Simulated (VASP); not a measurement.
## GaBAs2: band structure with PBE

GaBAs2:

```
Ga B As
1.0
     0.00000    2.63694   -2.63694
    -2.63694    2.63694    0.00000
     2.70064    5.33758    2.70064
Ga B As
1 1 2
Direct
  0.00080 0.00080 0.99760
  0.50188 0.50188 0.49436
  0.61378 0.61378 0.15866
  0.13354 0.13354 0.59938
```

The cell comes from a database or a generator and needn't be the stable form of this composition.

- Program: VASP 6.6.1
- Task: band structure
- Functional: PBE
- Potentials or basis: VASP PAW PBE potentials, release 64 (Ga_d, B, As)
- Cutoff: 520 eV
- k mesh: 8 × 8 × 8
- Occupations: gaussian, width 0.02 eV
- Spin: no spin polarisation
- Further INCAR settings: ALGO = Fast; EDIFF = 1e-07; NBANDS = 21

```yaml
Pressure: 0.0 GPa
Largest_force: 0.008 eV/Å
Band_gap_on_the_k_mesh: 0.19 eV, direct
Band_gap_along_the_path: 0.19 eV, direct
```

Forces on the atoms (eV/Å):
```
Ga   0.000  0.000  0.000
B    0.004  0.004  0.004
As   0.000  0.000  0.000
As  -0.005 -0.005 -0.005
```

Levels at the corners of the path, in eV from the valence-band top:
```tsv
point	band 10	band 11	band 12	band 13	band 14	band 15	band 16	band 17
Γ	-2.27	-0.88	0.00	0.00	0.19	1.49	2.51	2.51
L	-4.62	-4.29	-3.63	-2.12	1.01	2.50	4.07	4.35
L	-4.62	-4.29	-3.63	-2.12	1.01	2.50	4.07	4.35
B1	-5.22	-4.60	-3.51	-2.81	1.70	1.97	4.46	4.90
B	-5.22	-4.60	-3.51	-2.81	1.70	1.97	4.46	4.90
Z	-2.14	-2.14	-0.46	-0.46	0.34	2.57	3.11	3.11
Z	-2.14	-2.14	-0.46	-0.46	0.34	2.57	3.11	3.11
Γ	-2.27	-0.88	0.00	0.00	0.19	1.49	2.51	2.51
Γ	-2.27	-0.88	0.00	0.00	0.19	1.49	2.51	2.51
X	-5.34	-4.54	-3.63	-2.82	1.45	3.12	3.47	4.72
Q	-5.34	-4.54	-3.63	-2.82	1.45	3.12	3.47	4.72
F	-3.89	-3.86	-2.04	-1.51	0.36	0.86	1.19	3.85
F	-3.89	-3.86	-2.04	-1.51	0.36	0.86	1.19	3.85
P1	-3.99	-3.82	-2.81	-1.66	0.60	1.30	1.75	3.91
P1	-3.99	-3.82	-2.81	-1.66	0.60	1.30	1.75	3.91
Z	-2.14	-2.14	-0.46	-0.46	0.34	2.57	3.11	3.11
L	-4.62	-4.29	-3.63	-2.12	1.01	2.50	4.07	4.35
P	-3.99	-3.82	-2.81	-1.66	0.60	1.30	1.75	3.91
```

It took 3 min on 1 thread of Intel(R) Xeon(R) Platinum 8488C (Sapphire Rapids), on a shared host, peak memory 0.31 GiB.

PBE gaps usually lie below the measured ones, often by a third to a half.
